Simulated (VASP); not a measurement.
Computed with PBE GGA, VASP's PBE PAW potentials (set 64) (plane waves; VASP).

Input for VASP

### POSCAR
```
Os16F
1
    5.5108435923     0.0000000000     0.0000000000
    2.7554223008     4.7725307101     0.0000000000
    0.0000000000     0.0000000000    20.5823898804
Os F
16 1
Direct
  0.8350887967   0.3324551017   0.3432227793
  0.3324551017   0.3324551017   0.3432227793
  0.8333330000   0.8333330000   0.3432430870
  0.3324551017   0.8350887967   0.3432227793
  0.9988579343   0.9988579343   0.4458133515
  0.5022841313   0.9988579343   0.4458133515
  0.9988579343   0.5022841313   0.4458133515
  0.5000000000   0.5000000000   0.4456333166
  0.8312047506   0.3343971247   0.5509535453
  0.3343971247   0.3343971247   0.5509535453
  0.8333330000   0.8333330000   0.5549102099
  0.3343971247   0.8312047506   0.5509535453
  0.0037601385   0.0037601385   0.6537430935
  0.4924797230   0.0037601385   0.6537430935
  0.0037601385   0.4924797230   0.6537430935
  0.5000000000   0.5000000000   0.6531337515
  0.1666670000   0.1666670000   0.7389713260
```

### INCAR
```
SYSTEM = Os16F
PREC = Normal; ENCUT = 400; LREAL = .FALSE.
LASPH = .TRUE.
EDIFF = 1E-6; NELM = 100; NELMIN = 4
ALGO = Normal; LMAXMIX = 6
ISMEAR = 1; SIGMA = 0.1
GGA = PE
LWAVE = .FALSE.; LCHARG = .FALSE.; LORBIT = 11
LVHAR = .TRUE.
DIPOL = 0.5 0.5 0.5
LDIPOL = .TRUE.; IDIPOL = 3
```

### KPOINTS
```
Automatic mesh
0
Gamma
6 6 1
0 0 0
```

POTCAR, in this order: Os F (PBE.64 set). Program: vasp_std. Read from the step before: WAVECAR.

The resulting files:

File OSZICAR:
```
       N       E                     dE             d eps       ncg     rms          rms(c)
DAV:   1    -0.174442258824E+03   -0.17444E+03   -0.91234E-03  2196   0.369E-01    0.284E-01
DAV:   2    -0.174713044376E+03   -0.27079E+00   -0.12284E+00  2228   0.444E+00    0.317E+00
DAV:   3    -0.174438554859E+03    0.27449E+00   -0.98025E-01  2212   0.404E+00    0.187E-01
DAV:   4    -0.174439957492E+03   -0.14026E-02   -0.21550E-02  1817   0.409E-01    0.602E-02
DAV:   5    -0.174440008155E+03   -0.50663E-04   -0.13390E-03  1652   0.172E-01    0.381E-02
DAV:   6    -0.174439997195E+03    0.10961E-04   -0.17369E-04  1739   0.684E-02    0.148E-02
DAV:   7    -0.174439995592E+03    0.16024E-05   -0.18714E-05  1756   0.213E-02    0.100E-02
DAV:   8    -0.174439995492E+03    0.99713E-07   -0.19543E-06   963   0.636E-03
   1 F= -.17444000E+03 E0= -.17444324E+03  d E =0.971855E-02
```

### OUTCAR
```
------------------------ aborting loop because EDIFF is reached ----------------------------------------
  FORCE on cell =-STRESS in cart. coord.  units (eV):
  Direction    XX          YY          ZZ          XY          YZ          ZX
  --------------------------------------------------------------------------------------
  Total      -18.1066592    -18.1066604     -1.7182459     -0.0000019      0.0000000     -0.0000000
  in kB      -53.5903129    -53.5903165     -5.0854956     -0.0000057      0.0000000     -0.0000000
  external PRESSURE =     -37.4220417 kB  Pullay stress =       0.0000000 kB
  volume of cell :      541.33
      direct lattice vectors                 reciprocal lattice vectors
     5.510843592  0.000000000  0.000000000     0.181460421 -0.104766239  0.000000000
     2.755422301  4.772530710  0.000000000     0.000000000  0.209532439  0.000000000
     0.000000000  0.000000000 20.582389880     0.000000000  0.000000000  0.048585223
 POSITION                                       TOTAL-FORCE (eV/Angst)
 -----------------------------------------------------------------------------------
      5.51810      1.58665      7.06435        -0.020737      0.011972      0.021408
      2.74816      1.58665      7.06435         0.020737      0.011972      0.021408
      6.88855      3.97711      7.06476         0.000000     -0.000000     -0.010893
      4.13313      3.98549      7.06435        -0.000000     -0.023945      0.021408
      8.25683      4.76708      9.17590         0.020016      0.011556      0.002027
      5.52028      4.76708      9.17590        -0.020016      0.011556      0.002027
      6.88855      2.39717      9.17590        -0.000000     -0.023112      0.002027
      4.13313      2.38627      9.17220         0.000000     -0.000000      0.001844
      5.50204      1.59592     11.33994         0.017732     -0.010237     -0.002113
      2.76422      1.59592     11.33994        -0.017732     -0.010237     -0.002113
      6.88855      3.97711     11.42138         0.000000     -0.000000     -0.011759
      4.13313      3.96695     11.33994         0.000000      0.020475     -0.002113
      0.03108      0.01795     13.45560        -0.000042     -0.000024     -0.009990
      2.72434      0.01795     13.45560         0.000042     -0.000024     -0.009990
      1.37771      2.35037     13.45560         0.000000      0.000048     -0.009990
      4.13313      2.38627     13.44305         0.000000     -0.000000     -0.014205
      1.37771      0.79542     15.20980         0.000000     -0.000000      0.001017
 -----------------------------------------------------------------------------------
    total drift:                                0.003881      0.002243     -0.000459
  FREE ENERGIE OF THE ION-ELECTRON SYSTEM (eV)
  ---------------------------------------------------
  free  energy   TOTEN  =      -174.4399954924 eV

  energy  without entropy=     -174.4497140382  energy(sigma->0) =     -174.44323501

 total charge

# of ion       s       p       d       tot
------------------------------------------
    1        0.645   0.589   5.926   7.160
    2        0.645   0.589   5.926   7.160
    3        0.648   0.587   5.933   7.167
    4        0.645   0.589   5.926   7.160
    5        0.655   0.763   6.009   7.427
    6        0.655   0.763   6.009   7.427
    7        0.655   0.763   6.009   7.427
    8        0.659   0.774   6.012   7.445
    9        0.658   0.775   6.015   7.449
   10        0.658   0.775   6.015   7.449
   11        0.660   0.778   6.020   7.458
   12        0.658   0.775   6.015   7.449
   13        0.630   0.592   5.954   7.177
   14        0.630   0.592   5.954   7.177
   15        0.630   0.592   5.954   7.177
   16        0.648   0.575   5.974   7.197
   17        1.783   4.267   0.000   6.050
--------------------------------------------------
tot         12.164  15.141  95.652 122.958
```
(Selected blocks of OUTCAR.)

This is a static run with atoms and cell held fixed; its electronic loop converged, and the largest force left is 0.032 eV/Å.  The in-plane stress comes mainly from the slab's two surfaces, and its value in kB depends on how much vacuum the cell holds, so it isn't a bulk pressure.

The cell is a thin slab with vacuum, built from Os (hcp): (001) face, F adsorbed.
